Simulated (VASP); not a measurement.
**BaNbSbO2 with vdW-DF2: from relaxation to properties**

What structure does BaNbSbO2 take at this level, and what are its properties? The steps: rough relaxation of the start cell, relaxing cell and atoms (vdW-DF2), second relaxation, single point with fields (vdW-DF2), bands along the symmetry lines (vdW-DF2), total and projected DOS (vdW-DF2), zone-centre phonons (vdW-DF2) and a single point (vdW-DF2), changed input. The cell is invented: it takes the structure of a Materials Project entry for BaNbNO2 (space group 123 there), with some of its atoms replaced by other elements, volume scaled by an estimate. It may not be a known or stable phase.

Calculated with VASP 6.6.1; vdW-DF2; plane waves and PAW (Ba_sv, Sb, Nb_sv, O); invented cell.

### 1. The starting structure

Before any relaxation, the start is as follows. Symmetry: P4/mmm, No. 123, tetragonal system. The conventional cell has a = 4.514 Å, b = 4.514 Å, c = 4.494 Å, α = 90.00°, β = 90.00°, γ = 90.00°. Ba has 8 O at 3.18 Å and 4 Sb at 3.19 Å nearest. Nearest to Sb lie 2 Nb at 2.25 Å. Nearest to Nb lie 2 Sb at 2.25 Å and 4 O at 2.26 Å. O has 2 Nb at 2.26 Å and 4 Sb at 3.18 Å and 4 Ba at 3.18 Å nearest. It derives from BaNbNO2. it takes the structure of a Materials Project entry for BaNbNO2 (space group 123 there), with some of its atoms replaced by other elements, volume scaled by an estimate. Farther neighbours and most contacts between anions are not listed.

Structure file:

```xyz
5
Lattice="4.5138 0.0000 0.0000 0.0000 4.5138 0.0000 0.0000 0.0000 4.4945" Properties=species:S:1:pos:R:3 pbc="T T T"
Ba    0.0000    0.0000    0.0000
Sb    2.2569    2.2569    0.0000
Nb    2.2569    2.2569    2.2472
O     0.0000    2.2569    2.2472
O     2.2569    0.0000    2.2472
```

### 2. Rough relaxation of the start cell

The start is only an estimate, so a cheap relaxation brings it near a minimum before any careful run. vdW-DF2 was tuned for molecules and tends to expand solids. LUSE_VDW switches on a nonlocal correlation term for dispersion.

INCAR

```
SYSTEM = BaNbSbO2
PREC = Normal
ENCUT = 520
EDIFF = 1E-05
NELM = 60
ISMEAR = 0
SIGMA = 0.05
LREAL = .FALSE.
ALGO = Fast
GGA = ML
AGGAC = 0
LUSE_VDW = .TRUE.
ZAB_VDW = -1.8867
LASPH = .TRUE.
NBANDS = 26
LORBIT = 11
LWAVE = .FALSE.
LCHARG = .FALSE.
KPAR = 2
IBRION = 2
NSW = 40
ISIF = 3
EDIFFG = -0.04
```

POSCAR

```
BaNbSbO2
1.0
    4.5137580000      0.0000000000      0.0000000000
    0.0000000000      4.5137580000      0.0000000000
    0.0000000000      0.0000000000      4.4944910000
Ba Sb Nb O
1 1 1 2
Direct
    0.0000000000      0.0000000000      0.0000000000
    0.5000000000      0.5000000000      0.0000000000
    0.5000000000      0.5000000000      0.5000000000
    0.0000000000      0.5000000000      0.5000000000
    0.5000000000      0.0000000000      0.5000000000
```

KPOINTS

```
Automatic mesh
0
Gamma
4 4 4
0 0 0
```

The projector-augmented-wave data sets are Ba_sv, Sb, Nb_sv and O (PBE family, release 64).

On the command line:

```console
mpirun -np 2 vasp_std
```

The program printed:

```text
[banner, memory and clock lines left out]
running    2 mpi-ranks, on    1 nodes
 distrk:  each k-point on    1 cores,    2 groups
 distr:  one band on    1 cores,    1 groups

 POSCAR found type information on POSCAR BaSbNbO
 POSCAR found :  4 types and       5 ions
|                                                                             |
|               ----> ADVICE to this user running VASP <----                  |
|                                                                             |
|     You have switched on vdW-DFT.                                           |
|     This routine was written and supplied by Jiri Klimes. We recommend      |
|     that you carefully read and cite the following publications:            |
|       J. Klimes, D.R. Bowler, A. Michelides                                 |
|          J. Phys.: Cond Matt. 22 022201 (2010)                              |
|       J. Klimes, D.R. Bowler, A. Michelides                                 |
|          Phys. Rev. B. 83, 195131 (2011)                                    |
|     and references therein.                                                 |
|                                                                             |

|                                                                             |
|               ----> ADVICE to this user running VASP <----                  |
|                                                                             |
|     You enforced a specific xc type in the INCAR file but a different       |
|     [... a line on the potential file left out ...]
|     I HOPE YOU KNOW WHAT YOU ARE DOING!                                     |
|                                                                             |

 LDA part: xc-table for (Slater+PW92), standard interpolation
 POSCAR, INCAR and KPOINTS ok, starting setup
 FFT: planning ... GRIDC
 FFT: planning ... GRID_SOFT
 FFT: planning ... GRID
 WAVECAR not read
 entering main loop
       N       E                     dE             d eps       ncg     rms          rms(c)
DAV:   1     0.386790311788E+03    0.38679E+03   -0.20356E+04   936   0.146E+03
DAV:   2     0.845236845749E+01   -0.37834E+03   -0.37088E+03  1286   0.434E+02
DAV:   3    -0.227559482617E+02   -0.31208E+02   -0.30993E+02  1440   0.110E+02
DAV:   4    -0.242180632524E+02   -0.14621E+01   -0.14557E+01  1496   0.226E+01
DAV:   5    -0.242596407016E+02   -0.41577E-01   -0.41545E-01  1386   0.283E+00    0.176E+01
RMM:   6    -0.183780549789E+02    0.58816E+01   -0.34082E+01  1066   0.278E+01    0.871E+00
RMM:   7    -0.177107598591E+02    0.66730E+00   -0.29846E+00  1026   0.117E+01    0.448E+00
RMM:   8    -0.177248514464E+02   -0.14092E-01   -0.15704E+00  1195   0.714E+00    0.133E+00
RMM:   9    -0.177603503392E+02   -0.35499E-01   -0.43669E-01  1272   0.324E+00    0.666E-01
RMM:  10    -0.177718592026E+02   -0.11509E-01   -0.12296E-01  1268   0.176E+00    0.327E-01
RMM:  11    -0.177788203452E+02   -0.69611E-02   -0.69441E-02  1331   0.112E+00    0.125E-01
RMM:  12    -0.177814242356E+02   -0.26039E-02   -0.28686E-02  1377   0.635E-01    0.889E-02
RMM:  13    -0.177830732266E+02   -0.16490E-02   -0.17629E-02  1382   0.417E-01    0.753E-02
RMM:  14    -0.177840088586E+02   -0.93563E-03   -0.98857E-03  1270   0.305E-01    0.842E-02
RMM:  15    -0.177847576221E+02   -0.74876E-03   -0.69296E-03  1251   0.275E-01    0.223E-01
RMM:  16    -0.177849105113E+02   -0.15289E-03   -0.37767E-03  1189   0.260E-01    0.499E-02
RMM:  17    -0.177851232234E+02   -0.21271E-03   -0.24096E-03  1175   0.184E-01    0.231E-02
RMM:  18    -0.177852558619E+02   -0.13264E-03   -0.14153E-03   982   0.135E-01    0.202E-02
RMM:  19    -0.177853393105E+02   -0.83449E-04   -0.92232E-04   956   0.108E-01    0.537E-03
RMM:  20    -0.177853963533E+02   -0.57043E-04   -0.62119E-04   852   0.884E-02    0.601E-03
RMM:  21    -0.177854318550E+02   -0.35502E-04   -0.39170E-04   808   0.736E-02    0.919E-03
RMM:  22    -0.177854570697E+02   -0.25215E-04   -0.29026E-04   784   0.628E-02    0.488E-03
RMM:  23    -0.177854727108E+02   -0.15641E-04   -0.18727E-04   723   0.508E-02    0.191E-03
RMM:  24    -0.177854936592E+02   -0.20948E-04   -0.23704E-04   637   0.443E-02    0.367E-03
RMM:  25    -0.177854993107E+02   -0.56514E-05   -0.89517E-05   615   0.409E-02
   1 F= -.17785499E+02 E0= -.17784028E+02  d E =-.177855E+02
 curvature:   0.00 expect dE= 0.000E+00 dE for cont linesearch  0.000E+00
 trial: gam= 0.00000 g(F)=  0.000E+00 g(S)=  0.210E+02 ort = 0.000E+00 (trialstep = 0.100E+01)
 search vector abs. value=  0.210E+02
 bond charge predicted
       N       E                     dE             d eps       ncg     rms          rms(c)
DAV:   1    -0.104272136081E+03   -0.86487E+02   -0.25012E+03   974   0.347E+02    0.720E+01
RMM:   2    -0.476988214398E+02    0.56573E+02   -0.14406E+02  1005   0.881E+01    0.311E+01
RMM:   3    -0.279776857614E+02    0.19721E+02   -0.43329E+01  1108   0.357E+01    0.213E+01
RMM:   4    -0.200862198250E+02    0.78915E+01   -0.21024E+01  1131   0.215E+01    0.103E+01
RMM:   5    -0.203375405589E+02   -0.25132E+00   -0.59740E+00  1140   0.139E+01    0.817E+00
RMM:   6    -0.198811309647E+02    0.45641E+00   -0.53651E+00  1117   0.933E+00    0.431E+00
RMM:   7    -0.217131149742E+02   -0.18320E+01   -0.42124E+00  1243   0.567E+00    0.909E+00
RMM:   8    -0.195826090306E+02    0.21305E+01   -0.24267E+00  1141   0.562E+00    0.302E+00
RMM:   9    -0.195689078528E+02    0.13701E-01   -0.59328E-01  1242   0.294E+00    0.157E+00
RMM:  10    -0.195570282046E+02    0.11880E-01   -0.15483E-01  1279   0.143E+00    0.906E-01
RMM:  11    -0.195535465873E+02    0.34816E-02   -0.91950E-02  1234   0.124E+00    0.227E-01
RMM:  12    -0.195588106835E+02   -0.52641E-02   -0.48594E-02  1350   0.705E-01    0.132E-01
RMM:  13    -0.195617801392E+02   -0.29695E-02   -0.28345E-02  1389   0.445E-01    0.790E-02
RMM:  14    -0.195635821997E+02   -0.18021E-02   -0.18710E-02  1374   0.326E-01    0.331E-02
RMM:  15    -0.195647867729E+02   -0.12046E-02   -0.12132E-02  1228   0.249E-01    0.310E-02
RMM:  16    -0.195656283553E+02   -0.84158E-03   -0.87051E-03  1097   0.206E-01    0.558E-02
RMM:  17    -0.195662060134E+02   -0.57766E-03   -0.58803E-03  1094   0.179E-01    0.240E-02
RMM:  18    -0.195666545045E+02   -0.44849E-03   -0.45841E-03  1012   0.147E-01    0.209E-02
RMM:  19    -0.195669604967E+02   -0.30599E-03   -0.31511E-03   962   0.124E-01    0.220E-02
RMM:  20    -0.195672188076E+02   -0.25831E-03   -0.26052E-03   906   0.108E-01    0.329E-02
RMM:  21    -0.195673802346E+02   -0.16143E-03   -0.17594E-03   867   0.952E-02    0.273E-02
RMM:  22    -0.195675242976E+02   -0.14406E-03   -0.15241E-03   847   0.847E-02    0.274E-02
RMM:  23    -0.195676134438E+02   -0.89146E-04   -0.10359E-03   852   0.797E-02    0.163E-02
RMM:  24    -0.195677042264E+02   -0.90783E-04   -0.95885E-04   765   0.712E-02    0.172E-02
RMM:  25    -0.195677631034E+02   -0.58877E-04   -0.66508E-04   751   0.658E-02    0.117E-02
RMM:  26    -0.195678181173E+02   -0.55014E-04   -0.61177E-04   754   0.617E-02    0.675E-03
RMM:  27    -0.195678561744E+02   -0.38057E-04   -0.43076E-04   757   0.599E-02    0.221E-03
RMM:  28    -0.195678951627E+02   -0.38988E-04   -0.42194E-04   656   0.556E-02    0.907E-04
RMM:  29    -0.195679210677E+02   -0.25905E-04   -0.29009E-04   572   0.500E-02    0.247E-03
RMM:  30    -0.195679471427E+02   -0.26075E-04   -0.29255E-04   538   0.490E-02    0.271E-03
RMM:  31    -0.195679627869E+02   -0.15644E-04   -0.18754E-04   513   0.465E-02    0.435E-03
RMM:  32    -0.195679804139E+02   -0.17627E-04   -0.20835E-04   487   0.454E-02    0.368E-03
RMM:  33    -0.195679879000E+02   -0.74861E-05   -0.11013E-04   531   0.432E-02    0.339E-03
RMM:  34    -0.195679989366E+02   -0.11037E-04   -0.14303E-04   479   0.428E-02    0.241E-03
RMM:  35    -0.195680018504E+02   -0.29138E-05   -0.59336E-05   453   0.408E-02
   2 F= -.19568002E+02 E0= -.19565717E+02  d E =-.178250E+01
[...]
|     The electronic self-consistency was not achieved in the given           |
[... from here on, the cycles between the ionic steps are left out ...]
   3 F= -.21597605E+02 E0= -.21596754E+02  d E =-.381211E+01
   4 F= -.21606867E+02 E0= -.21605895E+02  d E =-.382137E+01
   5 F= -.21607632E+02 E0= -.21606533E+02  d E =-.382213E+01
   6 F= -.21747030E+02 E0= -.21746266E+02  d E =-.139399E+00
   7 F= -.21767975E+02 E0= -.21767273E+02  d E =-.160344E+00
   8 F= -.21767940E+02 E0= -.21767238E+02  d E =-.160308E+00
 curvature:  -0.34 expect dE=-0.155E-02 dE for cont linesearch -0.330E-04
 ZBRENT: accuracy reached
 trial: gam= 0.00767 g(F)=  0.266E-62 g(S)=  0.456E-02 ort = 0.664E-02 (trialstep = 0.847E+00)
 search vector abs. value=  0.469E-02
 bond charge predicted
       N       E                     dE             d eps       ncg     rms          rms(c)
DAV:   1    -0.217829121014E+02   -0.14969E-01   -0.58145E-01  1000   0.587E+00    0.678E-01
RMM:   2    -0.217725762645E+02    0.10336E-01   -0.27705E-02   990   0.117E+00    0.310E-01
RMM:   3    -0.217697962175E+02    0.27800E-02   -0.78945E-03  1047   0.658E-01    0.149E-01
RMM:   4    -0.217694424050E+02    0.35381E-03   -0.38864E-03  1093   0.367E-01    0.638E-02
RMM:   5    -0.217694486616E+02   -0.62566E-05   -0.62105E-04  1163   0.179E-01    0.438E-02
RMM:   6    -0.217694600279E+02   -0.11366E-04   -0.30651E-04  1106   0.980E-02    0.142E-02
RMM:   7    -0.217694677186E+02   -0.76907E-05   -0.12996E-04   900   0.617E-02    0.689E-03
RMM:   8    -0.217694730522E+02   -0.53335E-05   -0.66703E-05   733   0.394E-02
   9 F= -.21769473E+02 E0= -.21768771E+02  d E =-.153317E-02
 trial-energy change:   -0.001533  1 .order   -0.001566   -0.003905    0.000772
 step:   0.7076(harm=  0.7076)  dis= 0.00000  next Energy=   -21.769570 (dE=-0.163E-02)
 reached required accuracy - stopping structural energy minimisation
```

The job ended after 5 min (2 MPI ranks of Intel Xeon 6975P-C (Granite Rapids), shared host; peak memory 0.69 GiB; 9.9 min of CPU time).

The logs omit lines about the potential files and the build; timing stands in the text.

From OUTCAR (step 2):

```text
ion  position               nearest neighbor table
   1  0.000  0.000  0.000-   4 3.18   5 3.18   4 3.18   5 3.18   4 3.18   4 3.18   5 3.18   5 3.18
                             2 3.19   2 3.19   2 3.19   2 3.19
   2  0.500  0.500  0.000-   3 2.25   3 2.25   1 3.19   1 3.19   1 3.19   1 3.19
   3  0.500  0.500  0.500-   2 2.25   2 2.25   5 2.26   4 2.26   5 2.26   4 2.26
   4  0.000  0.500  0.500-   3 2.26   3 2.26   1 3.18   1 3.18   1 3.18   1 3.18
   5  0.500  0.000  0.500-   3 2.26   3 2.26   1 3.18   1 3.18   1 3.18   1 3.18

  LATTYP: Found a simple tetragonal cell.
 ALAT       =     4.5137580000
 C/A-ratio  =     0.9957314947

 Subroutine GETGRP returns: Found 16 space group operations
 (whereof 16 operations were pure point group operations)

The static configuration has the point symmetry D_4h.

 Found     18 irreducible k-points:

   k-points           NKPTS =     18   k-points in BZ     NKDIM =     18   number of bands    NBANDS=     26

   dimension x,y,z NGX =    28 NGY =   28 NGZ =   28
   dimension x,y,z NGXF=    56 NGYF=   56 NGZF=   56

   ENCUT  =  520.0 eV  38.22 Ry    6.18 a.u.   8.39  8.39  8.36*2*pi/ulx,y,z

   NELECT =      40.0000    total number of electrons

 k-points in reciprocal lattice and weights: Automatic mesh
   0.00000000  0.00000000  0.00000000       0.016
   0.25000000  0.00000000  0.00000000       0.062
   0.50000000  0.00000000  0.00000000       0.031
   0.25000000  0.25000000  0.00000000       0.062
   0.50000000  0.25000000  0.00000000       0.062
   0.50000000  0.50000000  0.00000000       0.016
   0.00000000  0.00000000  0.25000000       0.031
   0.25000000  0.00000000  0.25000000       0.125
   0.50000000  0.00000000  0.25000000       0.062
[...]
0.50000000  0.25000000  0.50000000       0.062
   0.50000000  0.50000000  0.50000000       0.016

 average (electrostatic) potential at core
       1 -34.7593       2 -87.1296       3 -86.1080       4 -70.4386       5 -70.4386

 E-fermi :   4.9570

 k-point     1 :       0.0000    0.0000    0.0000
  band No.  band energies     occupation
    ...
     15       2.5812      2.00000
     16       2.8851      2.00000
     17       2.8851      2.00000
     18       4.5221      2.00000
     19       4.5221      2.00000
     20       5.0865      0.00025
     21       5.1009      0.00005
     22       5.6160      0.00000
     23       5.6160      0.00000
     24       5.7547      0.00000
    ...

 k-point     2 :       0.2500    0.0000    0.0000
  band No.  band energies     occupation
    ...
     17       2.4394      2.00000
     18       3.7014      2.00000
     19       4.3732      2.00000
     20       4.5790      2.00000
     21       4.5892      2.00000
     22       5.7461      0.00000
     23       5.9548      0.00000
     24       6.1202      0.00000
     25       7.7425      0.00000
     26       7.8797      0.00000

 k-point     3 :       0.5000    0.0000    0.0000
  band No.  band energies     occupation
    ...
     17       2.1145      2.00000
     18       2.6729      2.00000
     19       3.6778      2.00000
     20       4.5998      2.00000
     21       4.6600      2.00000
     22       6.2859      0.00000
     23       6.3341      0.00000
     24       6.6087      0.00000
     25       8.4719      0.00000
     26       8.9667      0.00000

Total vdW correction in eV:      6.6583490

  Total       -0.1139009     -0.1139009     -0.1355655      0.0000000      0.0000000      0.0000000
  in kB       -1.6839942     -1.6839942     -2.0042990      0.0000000      0.0000000      0.0000000
  external PRESSURE =      -1.7907625 kB  Pullay stress =       0.0000000 kB

  energy-cutoff  :      520.00
  volume of cell :      108.37
      direct lattice vectors                 reciprocal lattice vectors
     4.427042790  0.000000000  0.000000000     0.225884422  0.000000000  0.000000000
     0.000000000  4.427042790 -0.000000000     0.000000000  0.225884422 -0.000000000
     0.000000000  0.000000000  5.529293940     0.000000000  0.000000000  0.180854918

 POSITION                                       TOTAL-FORCE (eV/Angst)
 -----------------------------------------------------------------------------------
      0.00000      4.42704     -0.00000         0.000000     -0.000000      0.000000
      2.21352      2.21352     -0.00000         0.000000     -0.000000      0.000000
      2.21352      2.21352      2.76465         0.000000      0.000000      0.000000
      0.00000      2.21352      2.76465         0.000000      0.000000      0.000000
      2.21352      4.42704      2.76465         0.000000      0.000000      0.000000
 -----------------------------------------------------------------------------------
    total drift:                                0.000000      0.000000      0.000000

  FREE ENERGIE OF THE ION-ELECTRON SYSTEM (eV)
  ---------------------------------------------------
  free  energy   TOTEN  =       -21.7694730522 eV

  energy  without entropy=      -21.7680680675  energy(sigma->0) =      -21.76877056

Total vdW correction in eV:      6.6584215

 reached required accuracy - stopping structural energy minimisation

 total charge
# of ion       s       p       d       tot
------------------------------------------
    1        2.036   5.600   0.393   8.029
    2        1.185   1.538   0.018   2.741
    3        2.151   6.012   2.075  10.238
    4        1.570   3.361   0.000   4.931
    5        1.570   3.361   0.000   4.931
--------------------------------------------------
tot          8.511  19.873   2.486  30.870

[... 3 further parts left out ...]
```

CONTCAR:

```
BaNbSbO2
   1.00000000000000
     4.4270427899869018    0.0000000000000000    0.0000000000000000
     0.0000000000000000    4.4270427899869018   -0.0000000000000000
     0.0000000000000000    0.0000000000000000    5.5292939403085786
  Ba              Sb              Nb              O
     1     1     1     2
Direct
     0.0000000000000000    1.0000000000000000    0.0000000000000000
     0.5000000000000000    0.5000000000000000    0.0000000000000000
     0.5000000000000000    0.5000000000000000    0.5000000000000000
     0.0000000000000000    0.5000000000000000    0.5000000000000000
     0.5000000000000000    1.0000000000000000    0.5000000000000000
```

The k-mesh is coarse for a metal. Harder data sets than Ba_sv exist (the GW ones), and pressures, volumes and forces can shift noticeably with them. This relaxation is a rough one on cheap settings, only to bring the start near its minimum. The PAW data sets were made with PBE, which is usual practice but a small mismatch for other functionals. After so large a change of volume the plane waves of the start cell no longer fit, so the final stress carries a basis-set error. The run keeps the 16 symmetry operations of its start, so it cannot find a distortion of lower symmetry.

The steps of the relaxation:

| step | energy less that of the first step (eV) | largest force (eV/Å) | pressure (GPa) | volume (Å³) |
| --- | --- | --- | --- | --- |
| 1 | 0.0000 | 0.0000 | 30.02 | 91.57 |
| 2 | -1.7825 | 0.0000 | -15.63 | 139.09 |
| 3 | -3.8121 | 0.0000 | -5.00 | 114.47 |
| 4 | -3.8214 | 0.0000 | -4.54 | 113.94 |
| 5 | -3.8221 | 0.0000 | -4.19 | 113.48 |
| 6 | -3.9615 | 0.0000 | 2.45 | 105.74 |
| 7 | -3.9825 | 0.0000 | 0.48 | 107.64 |
| 8 | -3.9824 | 0.0000 | 0.38 | 107.75 |
| 9 | -3.9840 | 0.0000 | -0.18 | 108.37 |

| cell as run | before | after | change |
| --- | --- | --- | --- |
| a (Å) | 4.514 | 4.427 | -1.9 % |
| b (Å) | 4.514 | 4.427 | -1.9 % |
| c (Å) | 4.494 | 5.529 | +23.0 % |
| volume (Å³/atom) | 18.31 | 21.67 | +18.3 % |

The relaxed structure:

```xyz
5
Lattice="4.4270 0.0000 0.0000 0.0000 4.4270 0.0000 0.0000 0.0000 5.5293" Properties=species:S:1:pos:R:3 pbc="T T T"
Ba    0.0000    0.0000    0.0000
Sb    2.2135    2.2135    0.0000
Nb    2.2135    2.2135    2.7646
O     0.0000    2.2135    2.7646
O     2.2135    0.0000    2.7646
```

Numbers from this step:

* electrons: 40
* bands: 26
* irreducible k-points: 18
* symmetry operations: 16
* free energy (TOTEN): -21.77 eV
* energy at zero smearing: -21.77 eV
* Fermi energy: 4.957 eV
* pressure: -0.1791 GPa
* metallic: yes
* SCF cycles over all ionic steps: 180

It ends with forces that vanish by symmetry and a pressure of -0.18 GPa.

(Continued in part 2 of 6.)

[Lines on the potential files, build, host, timing and source positions are cut from VASP's logs without a mark.]

[Logs are printed without paths, hosts, clocks, repeated set-up lines and the standing remarks that a program may print on its own settings, such as how far it seeks lower states.]

[Hosts, paths, dates, database ids (printed as entryN), source tags and the programs' standing remarks are cut or masked in the printed files.]

[A measured line is paired with the nearest computed mode of its activity, which favours agreement.]

[In band tables of VASP the shares of atoms and orbitals are scaled to a sum of 1 inside the atoms' spheres.]
